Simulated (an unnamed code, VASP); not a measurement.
## Two plane-wave programs on NaRh

```
Rh Na
1.0
     3.21656    0.00000    0.00000
     0.00000    3.21656    0.00000
     0.00000    0.00000    3.21656
Rh Na
1 1
Direct
  0.50000 0.50000 0.50000
  0.00000 0.00000 0.00000
```

The cell was built by a generator and needn't be a form met in nature.

Alike in both runs: task single point; functional PBE; k mesh 6 × 6 × 6; no spin polarisation.

```csv
,VASP,unnamed code
version,VASP 6.6.1,unnamed code
potentials or method,"VASP PAW PBE potentials, release 64 (Rh_pv, Na_pv)",PAW plane waves
plane-wave cutoff (eV),520,420
occupations,tetrahedron,tetrahedron-uncorrected
valence electrons in the cell,22,26
```

VASP gave:

| Item | Value |
| --- | --- |
| gap on the k mesh at the Fermi level (eV) | none |
| pressure (GPa) | 3.0 |

**Question.** Estimate the unnamed code's values.

**Answer.** gap on the k mesh at the Fermi level (eV): none; pressure (GPa): 3.5.

A gap of «none» marks a metal or a gap that the smearing closes. The two sets of potentials don't hold the same shells in valence. The unnamed code warned: «band_table_not_solved_further».

Caveats: tetrahedron occupations give inexact forces and stress in metals.

Run times:

- unnamed code: 0.34 s of wall time on 1 thread of an AMD EPYC 9R45 (Zen 5), started by `dft run input.yaml --threads 1 --pin off --max-ram 2560MiB --backend cpu --events-out ev --progress --plain --runs-dir out`.

Each time is that of a single run on a host shared with other jobs, which can slow it. A time includes anything else that the run computed. The unnamed code was a development build.
